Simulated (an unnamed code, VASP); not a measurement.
# CF4: VASP beside the unnamed code

Aim: how closely do two programs agree when they are given the same cell, functional and k mesh? The structure shown is the end of the VASP relaxation below.

Program: the unnamed code. Level of theory: plane waves, with VASP 6.6.1 beside it; single point at revPBE with D3(BJ). Results are calculated unless marked as measured.

## (1) Starting point

The cell holds 5 atoms: 4 F and 1 C. Its edges and angles: a = 14.000 Å, b = 13.500 Å, c = 15.000 Å, α = 90.0°, β = 90.0°, γ = 90.0°. Vacuum lies along a, b and c.

## (2) VASP: relaxation, revPBE with D3(BJ)

This run makes the geometry at which the two programs are then compared.

Lines of VASP's logs that name or quote its potential files are left out.

Contents of INCAR:

```
SYSTEM = CF4
PREC = Normal
ENCUT = 400
EDIFF = 1E-05
NELM = 120
ISMEAR = 0
SIGMA = 0.01
LREAL = Auto
ALGO = Fast
GGA = RE
IVDW = 12
NBANDS = 22
LORBIT = 11
LWAVE = .FALSE.
LCHARG = .FALSE.
NCORE = 4
IBRION = 2
NSW = 40
ISIF = 2
EDIFFG = -0.03
POTIM = 0.4
MAXMIX = 40
ISYM = 0
```

Contents of POSCAR:

```
CF4
1.0
   14.0000000000      0.0000000000      0.0000000000
    0.0000000000     13.5000000000      0.0000000000
    0.0000000000      0.0000000000     15.0000000000
F C
4 1
Direct
    0.4211452500      0.5712991100      0.5706266700
    0.5788547500      0.5709491300      0.5397533200
    0.4946293900      0.4287008900      0.5325999900
    0.4716757600      0.5478857600      0.4293733300
    0.4915776000      0.5297099800      0.5180866600
```

Contents of KPOINTS:

```
Automatic mesh
0
Gamma
1 1 1
0 0 0
```

The projector-augmented-wave data sets are F and C (PBE family, release 64).

Started as:

```console
$ mpirun -np 4 vasp_gam
```

Numbers of over 12 decimals in the logs are rounded to 6 here.

What it wrote:

```text
[banner, memory and clock lines left out]
running    4 mpi-ranks, on    1 nodes
 distrk:  each k-point on    4 cores,    1 groups
 distr:  one band on    4 cores,    1 groups

 POSCAR found type information on POSCAR F C
 POSCAR found :  2 types and       5 ions
|                                                                             |
|               ----> ADVICE to this user running VASP <----                  |
|                                                                             |
|     You have a (more or less) 'small supercell' and for smaller cells       |
|     it is recommended to use the reciprocal-space projection scheme!        |
|     The real-space optimization is not efficient for small cells and it     |
|     is also less accurate ...                                               |
|     Therefore, set LREAL=.FALSE. in the INCAR file.                         |
|                                                                             |

|                                                                             |
|               ----> ADVICE to this user running VASP <----                  |
|                                                                             |
|     You enforced a specific xc type in the INCAR file but a different       |
|     [... a line on the potential file left out ...]
|     I HOPE YOU KNOW WHAT YOU ARE DOING!                                     |
|                                                                             |

 LDA part: xc-table for (Slater+PW92), standard interpolation
 POSCAR, INCAR and KPOINTS ok, starting setup
 FFT: planning ... GRIDC
 FFT: planning ... GRID_SOFT
 FFT: planning ... GRID
 WAVECAR not read
 entering main loop
       N       E                     dE             d eps       ncg     rms          rms(c)
DAV:   1     0.363470050892E+03    0.36347E+03   -0.79218E+03    60   0.695E+02
DAV:   2     0.159450163449E+03   -0.20402E+03   -0.19573E+03    80   0.157E+02
DAV:   3     0.393039473063E+01   -0.15552E+03   -0.15445E+03    72   0.101E+02
DAV:   4    -0.258035349822E+02   -0.29734E+02   -0.29694E+02    56   0.623E+01
DAV:   5    -0.262885277276E+02   -0.48499E+00   -0.48493E+00    56   0.881E+00    0.944E+00
RMM:   6    -0.244347180543E+02    0.18538E+01   -0.85723E+00    44   0.166E+01    0.419E+00
RMM:   7    -0.245133638049E+02   -0.78646E-01   -0.16450E+00    45   0.695E+00    0.245E+00
RMM:   8    -0.245337952076E+02   -0.20431E-01   -0.17849E-01    45   0.304E+00    0.421E-01
RMM:   9    -0.245404660507E+02   -0.66708E-02   -0.38006E-02    51   0.106E+00    0.204E-01
RMM:  10    -0.245405723532E+02   -0.10630E-03   -0.83598E-03    44   0.633E-01    0.110E-01
RMM:  11    -0.245406189463E+02   -0.46593E-04   -0.22900E-03    44   0.340E-01    0.589E-02
RMM:  12    -0.245408354224E+02   -0.21648E-03   -0.58512E-04    49   0.141E-01    0.547E-02
RMM:  13    -0.245407989044E+02    0.36518E-04   -0.17926E-04    44   0.837E-02    0.216E-02
RMM:  14    -0.245408809813E+02   -0.82077E-04   -0.37227E-04    44   0.995E-02    0.221E-02
RMM:  15    -0.245408785601E+02    0.24212E-05   -0.31443E-05    33   0.363E-02
   1 F= -.24675804E+02 E0= -.24675804E+02  d E =-.246758E+02
 curvature:   0.00 expect dE= 0.000E+00 dE for cont linesearch  0.000E+00
 trial: gam= 0.00000 g(F)=  0.343E+00 g(S)=  0.000E+00 ort = 0.000E+00 (trialstep = 0.100E+01)
 search vector abs. value=  0.343E+00
 bond charge predicted
       N       E                     dE             d eps       ncg     rms          rms(c)
DAV:   1    -0.244170045481E+02    0.12388E+00   -0.99652E+01    50   0.838E+01    0.288E+00
RMM:   2    -0.247337384046E+02   -0.31673E+00   -0.37201E+00    44   0.131E+01    0.253E+00
RMM:   3    -0.249503709535E+02   -0.21663E+00   -0.92454E-01    44   0.650E+00    0.379E+00
RMM:   4    -0.245793967095E+02    0.37097E+00   -0.53836E-01    44   0.490E+00    0.175E+00
RMM:   5    -0.245543216611E+02    0.25075E-01   -0.62956E-01    46   0.425E+00    0.239E-01
RMM:   6    -0.245628323942E+02   -0.85107E-02   -0.43472E-02    45   0.150E+00    0.132E-01
RMM:   7    -0.245663638854E+02   -0.35315E-02   -0.18282E-02    48   0.733E-01    0.209E-01
RMM:   8    -0.245661210143E+02    0.24287E-03   -0.15302E-03    46   0.245E-01    0.214E-01
RMM:   9    -0.245655852916E+02    0.53572E-03   -0.14930E-03    44   0.220E-01    0.118E-01
RMM:  10    -0.245656580166E+02   -0.72725E-04   -0.38999E-03    44   0.350E-01    0.425E-02
RMM:  11    -0.245656405438E+02    0.17473E-04   -0.21460E-04    44   0.106E-01    0.181E-02
RMM:  12    -0.245656339870E+02    0.65569E-05   -0.27143E-04    44   0.916E-02    0.177E-02
RMM:  13    -0.245656757635E+02   -0.41777E-04   -0.41431E-05    36   0.442E-02    0.206E-03
RMM:  14    -0.245657097152E+02   -0.33952E-04   -0.36666E-05    34   0.372E-02    0.129E-02
RMM:  15    -0.245657195982E+02   -0.98830E-05   -0.11776E-05    28   0.228E-02
   2 F= -.24702738E+02 E0= -.24702738E+02  d E =-.269343E-01
 trial-energy change:   -0.026934  1 .order   -0.006251   -0.343028    0.330526
 step:   0.5548(harm=  0.5093)  dis= 0.03143  next Energy=   -24.774490 (dE=-0.987E-01)
 bond charge predicted
       N       E                     dE             d eps       ncg     rms          rms(c)
DAV:   1    -0.246080483559E+02   -0.42339E-01   -0.19663E+01    56   0.367E+01    0.137E+00
RMM:   2    -0.246316467558E+02   -0.23598E-01   -0.43746E-01    44   0.515E+00    0.237E-01
RMM:   3    -0.246381502536E+02   -0.65035E-02   -0.42475E-02    44   0.160E+00    0.191E-01
RMM:   4    -0.246388756013E+02   -0.72535E-03   -0.63410E-03    44   0.562E-01    0.181E-01
RMM:   5    -0.246382120677E+02    0.66353E-03   -0.17344E-03    44   0.343E-01    0.109E-01
RMM:   6    -0.246383702288E+02   -0.15816E-03   -0.26040E-04    44   0.123E-01    0.118E-01
RMM:   7    -0.246381685800E+02    0.20165E-03   -0.21037E-04    44   0.795E-02    0.900E-02
RMM:   8    -0.246380378789E+02    0.13070E-03   -0.13050E-03    44   0.189E-01    0.134E-02
RMM:   9    -0.246380934542E+02   -0.55575E-04   -0.90861E-05    43   0.648E-02    0.233E-02
RMM:  10    -0.246380932906E+02    0.16354E-06   -0.34951E-05    32   0.356E-02
   3 F= -.24774235E+02 E0= -.24774235E+02  d E =-.984307E-01
 curvature:  -0.25 expect dE=-0.449E-05 dE for cont linesearch -0.767E-08
 trial: gam=-0.00025 g(F)=  0.178E-04 g(S)=  0.000E+00 ort = 0.102E-03 (trialstep = 0.911E+00)
 search vector abs. value=  0.178E-04
 reached required accuracy - stopping structural energy minimisation
```

From OUTCAR (step 2):

```text
ion  position               nearest neighbor table
   1  0.421  0.571  0.571-   5 1.38
   2  0.579  0.571  0.540-   5 1.38
   3  0.495  0.429  0.533-   5 1.38
   4  0.472  0.548  0.429-   5 1.38
   5  0.492  0.530  0.518-   2 1.38   4 1.38   1 1.38   3 1.38

 Found      1 irreducible k-points:

   k-points           NKPTS =      1   k-points in BZ     NKDIM =      1   number of bands    NBANDS=     22

   dimension x,y,z NGX =    70 NGY =   70 NGZ =   80
   dimension x,y,z NGXF=   140 NGYF=  140 NGZF=  160

   ENCUT  =  400.0 eV  29.40 Ry    5.42 a.u.  22.83 22.02 24.46*2*pi/ulx,y,z

   NELECT =      32.0000    total number of electrons

 k-points in reciprocal lattice and weights: Automatic mesh
   0.00000000  0.00000000  0.00000000       1.000

 Edisp (eV)   -0.13702

 average (electrostatic) potential at core
       1 -87.4974       2 -87.4965       3 -87.4976       4 -87.4949       5 -66.9286

 E-fermi : -10.1919

 k-point     1 :       0.0000    0.0000    0.0000
  band No.  band energies     occupation
    ...
     12     -11.4792      2.00000
     13     -11.4788      2.00000
     14     -10.2860      2.00000
     15     -10.2855      2.00000
     16     -10.2851      2.00000
     17      -0.5019      0.00000
     18       0.3049      0.00000
     19       0.3973      0.00000
     20       0.4612      0.00000
     21       0.5054      0.00000
    ...

 Edisp (eV)   -0.13614

  Total      -4.45109    -4.54071    -4.47981    -0.00137     0.00637    -0.00328
  in kB      -2.51550    -2.56615    -2.53173    -0.00078     0.00360    -0.00185
  external pressure =       -2.54 kB  Pullay stress =        0.00 kB

  energy-cutoff  :      400.00
  volume of cell :     2835.00
      direct lattice vectors                 reciprocal lattice vectors
    14.000000000  0.000000000  0.000000000     0.071428571  0.000000000  0.000000000
     0.000000000 13.500000000  0.000000000     0.000000000  0.074074074  0.000000000
     0.000000000  0.000000000 15.000000000     0.000000000  0.000000000  0.066666667

 POSITION                                       TOTAL-FORCE (eV/Angst)
 -----------------------------------------------------------------------------------
      5.91907      7.69955      8.54130         0.001726      0.002671     -0.000619
      8.07555      7.69512      8.08872         0.004534      0.006481     -0.003460
      6.92397      5.81889      7.98409         0.008963      0.002415      0.001077
      6.60973      7.39076      6.47121        -0.012359     -0.007956      0.006337
      6.88204      7.15103      7.77129        -0.002864     -0.003611     -0.003335
 -----------------------------------------------------------------------------------
    total drift:                                0.005703      0.011488      0.009152

  FREE ENERGIE OF THE ION-ELECTRON SYSTEM (eV)
  ---------------------------------------------------
  free  energy   TOTEN  =       -24.7742346700 eV

  energy  without entropy=      -24.7742346700  energy(sigma->0) =      -24.77423467

 reached required accuracy - stopping structural energy minimisation

 total charge
# of ion       s       p       d       tot
------------------------------------------
    1        1.791   4.395   0.000   6.186
    2        1.791   4.395   0.000   6.186
    3        1.791   4.395   0.000   6.186
    4        1.791   4.395   0.000   6.186
    5        0.785   1.520   0.000   2.305
--------------------------------------------------
tot          7.949  19.099   0.000  27.048
```

## (3) the unnamed code: single point, revPBE with D3(BJ)

The unnamed code runs on its default PAW (the set named soft_2) files.

The same cell, functional, mesh and smearing now go to the unnamed code, which takes its cutoff from its data sets.

Contents of input.yaml:

```yaml
crystal:
  lattice:
    - [14.0, 0.0, 0.0]
    - [0.0, 13.5, 0.0]
    - [0.0, 0.0, 15.0]
  atoms:
    - { symbol: F, position: [0.42279058, 0.5703371, 0.5694199] }
    - { symbol: F, position: [0.57682466, 0.57000893, 0.5392478] }
    - { symbol: F, position: [0.49456922, 0.43102911, 0.53227259] }
    - { symbol: F, position: [0.4721237, 0.54746358, 0.43141398] }
    - { symbol: C, position: [0.49157459, 0.52970615, 0.5180857] }
hamiltonian:
  xc: revpbe
  pseudopotentials: { kind: paw }
  dispersion: d3bj
kpoints:
  mp_grid: { grid: [1, 1, 1] }
scf:
  occupations: { method: gaussian, width: 0.01 }
  n_extra_bands: 5
output:
  forces: true
  eigenvalues: true
```

Started as:

```console
$ dft run input.yaml --threads 4 --pin off --max-ram 9216MiB --backend cpu --events-out ev --progress --plain --runs-dir out
```

What it wrote:

```text
scf.n_extra_bands = 5 over 16 filled bands (N_el = 32.0): the run solves 21 bands
Engine: dft, aarch64-unknown-linux-gnu
Pseudopotentials: kind: paw
Pseudopotential: F, paw, valence charge 7, recommended cutoff 420 eV (normal), F.paw
Pseudopotential: C, paw, valence charge 4, recommended cutoff 420 eV (normal), C.paw
Functional definition: revPBE
  parameter kappa = 1.245
  parameter beta = 0.066725
  exchange = pbe_x(kappa = kappa, mu = beta*pi^2/3)
  correlation = pbe_c(beta = beta)
Crystal: 5 atoms, lattice volume = 2835.000 Å³
Basis set: ecut = 420 eV, 55461 PW (Γ), exchange–correlation on 192×192×216 points (8 copies of the dense FFT grid, shifted against one another)
Bands: 21, of which v1, the nominal top of the filled ones, is band 16 counted from 1 (15 counted from 0)
Symmetry: 1 space group operations
Space group: P1 (ITA 1), of the structure as read, at distance tolerance 1.4e-4 Å
k-points: 1
Non-local potential: F, projectors of the file, l = 0: 2, l = 1: 2, l = 2: 1
Non-local potential: C, projectors of the file, l = 0: 2, l = 1: 2, l = 2: 1
PAW form: soft (Blöchl's): semilocal exchange-correlation on the pseudo side does not see the compensation charge
PAW frozen core: F, regenerated for the run's functional, and the local potential with it (the file was generated under x = pbe(κ = 0.804, μ = 0.219515), c = pbe(β = 0.066725))
PAW frozen core: C, regenerated for the run's functional, and the local potential with it (the file was generated under x = pbe(κ = 0.804, μ = 0.219515), c = pbe(β = 0.066725))
PAW one-centre angular grid: F, 110 points (default); XC on 64 Gauss nodes
PAW one-centre angular grid: C, 110 points (default); XC on 64 Gauss nodes
Initial density: superposition of atomic densities (neutral atoms: chi_scale 0, normalization atom), corrected by the library's trained network
Initial wavefunctions: pseudopotential atomic-orbital guess
Functional: x = revpbe(κ = 1.245, μ = 0.219515), c = pbe(β = 0.066725)
SCF iter   1: F=—  HF=-3490.083824 eV  |F-HF|=—  |Δ(HF+E_count)|=         —  Δρ=7.78e-4  dr2=1.25e-2  ethr=1.77e-3  ⟨swp⟩=8.0  Hψ=141  notcnv=0
preconditioner: auto → Resta (q_TF=auto, 1.292 Å⁻¹)  ε∞=1.1  [insulator: Δε(μ)=9.861 eV  Ē_g=13.046 eV  σ=0.010 eV  W_gap=1.00  n_scr=90 (ndim 8)  ℏωp=3.4 eV  f_vac=0.953  D(μ)=0.00/eV (n_scr^D=0)  ε∞_Penn≈1.1  vacuum switching on, ρ_ref=1.2e-2 e/Å³]
SCF iter   2: F=—  HF=-3490.083995 eV  |F-HF|=—  |Δ(HF+E_count)|=   1.72e-4  Δρ=4.46e-4  dr2=2.19e-3  ethr=3.92e-5  ⟨swp⟩=5.0  Hψ=59  notcnv=0  defer=1
SCF iter   3: F=—  HF=-3490.084272 eV  |F-HF|=—  |Δ(HF+E_count)|=   2.77e-4  Δρ=1.62e-4  dr2=3.25e-4  ethr=6.84e-6  ⟨swp⟩=6.0  Hψ=45  notcnv=0  defer=1
SCF iter   4: F=—  HF=-3490.085327 eV  |F-HF|=—  |Δ(HF+E_count)|=   1.06e-3  Δρ=3.53e-5  dr2=2.58e-5  ethr=1.02e-6  ⟨swp⟩=8.0  Hψ=57  notcnv=0  defer=1
SCF iter   5: F=—  HF=-3490.085734 eV  |F-HF|=—  |Δ(HF+E_count)|=   4.07e-4  Δρ=8.15e-6  dr2=9.95e-7  ethr=8.07e-8  ⟨swp⟩=8.0  Hψ=60  notcnv=0  defer=1
SCF iter   6: F=-3490.085765 eV  HF=-3490.085765 eV  |F-HF|=1.55e-7  |Δ(HF+E_count)|=   3.09e-5  Δρ=1.77e-6  dr2=3.39e-8  ethr=3.13e-10  ⟨swp⟩=21.0  Hψ=149  notcnv=0
SCF 1 converged in 6 iterations: F = -3490.085765 eV  dr2 = 3.39e-8
  greatest PAW one-centre occupation: 0.935 electrons in one spin orbital (limit 2), on the F atom at site 1 (counted from 0), in its partial waves of l = 0
SCF converged after 6 iterations
Free energy (F): -3490.085765 eV
Harris-Foulkes:  -3490.085765 eV  (|F-HF|=1.55e-7)
Internal energy: -3490.085765 eV  (E = F + TS)
E sigma→0 (E₀):  -3490.085765 eV
Fermi energy:    -5.310871 eV
--- Per-component energies (eV) ---
  E_band       = -563.583000
  E_kinetic    = 910.293828
  E_local      = -9151.225308  (includes V_loc(G=0)·N_el)
  E_nonlocal   = 314.385791
  E_hartree    = 4047.189949
  E_xc         = -364.860423
  E_vxc        = -464.012341  (∫ρ·V_xc dr)
  E_paw        = -905.296156  (= ΣΔE_a)
  E_vpaw       = -267.413923  (= ΣTr[D̂ρ^β])
  E_aug_tail   = 0.008278  (compensation charges beyond the density's cutoff)
  E_ewald      = 1659.632723
  E_disp       = -0.136141  (pairwise vdW)
  E_core_change = -0.078307  (= ΣΔE_core)
  E_smearing   = -0.000000  (= −TS)
  E_closure    = 0.000000  (closes the sum)
  Σ components = -3490.085765   (vs F -3490.085765, Δ=0.00e0)
--- Forces (eV/Å), atoms counted from 1 ---
  atom   1  F      0.26113186    -0.15164602    -0.21245461
  atom   2  F     -0.32573492    -0.15087351    -0.08939099
  atom   3  F     -0.01204606     0.37087220    -0.06082747
  atom   4  F      0.07608469    -0.06849033     0.36412770
  atom   5  C      0.00056562     0.00014325    -0.00144253
  max |Σ_I F_I| component: 1.21e-5 eV/Å
--- Band table (eV) ---
  k-point 0: bands = [... 12 lower, -11.3641, -10.1963, -10.1962, -10.1960, -0.4258, 0.3962, 0.4796, 0.5413, ... 1 higher]
```

Elapsed: 2.8 s, on 4 threads of Arm Neoverse V2, shared host; peak memory 1.2 GiB; 8.4 s of CPU time.

The column dr2 measures how far the density is from self-consistency, as an energy; F and HF (Harris–Foulkes) agree once it is small.

## (4) Differences

Known differences besides the PAW data sets themselves: the cutoff is 420 eV in the unnamed code and 400 eV in VASP (PREC = Normal, projectors in real space); the unnamed code makes its cores anew for this functional, VASP keeps those of its PBE data sets; VASP leaves aspherical gradient terms in its spheres out (LASPH is not set), the unnamed code keeps them. Total energies have different zeros and are not compared.

The two programs side by side:

```
              quantity  unnamed  VASP  difference
gap on the k mesh (eV)   9.770  9.783      -0.013
```

At this near-relaxed geometry the largest component of a force difference is 368 meV/Å.

## (5) Further runs

The difference is large enough to ask for its cause, so further runs change the set-up of one program at a time, as the table lists.

```csv
run,r.m.s. force difference (meV/Å)
as above,193
"cores kept as stored, as VASP does",192
The unnamed code's larger PAW set (cutoff 1300 eV),187
norm-conserving potentials (cutoff 1320 eV),216
```

Wall times of the further runs, in the table's order: the unnamed code 2.8 s, the unnamed code 15 s and the unnamed code 13 s, on 4 threads of Arm Neoverse V2, shared host.

## (6) Outcome

```json
{"r.m.s. force difference (single point, revPBE with D3(BJ))": "193 meV/Å"}
```

In words: The r.m.s. force difference is 193 meV/Å (single point, revPBE with D3(BJ)), beyond the 12 meV/Å picked in this series as the mark of a large difference. For single point, revPBE with D3(BJ): no further run halves the r.m.s. force difference; only the unnamed code's side was varied, and the unnamed code's runs with other potentials lie closer to each other than to VASP, which for this quantity points to VASP's side; this was not tested here. How closely two codes agree says nothing of how well the functional describes the real material.

[Lines on the potential files, build, host, timing and source positions are cut from VASP's logs without a mark.]

[Logs are printed without paths, hosts, clocks, repeated set-up lines and the standing remarks that a program may print on its own settings, such as how far it seeks lower states.]

[Hosts, paths, dates, database ids (printed as entryN), source tags and the programs' standing remarks are cut or masked in the printed files.]
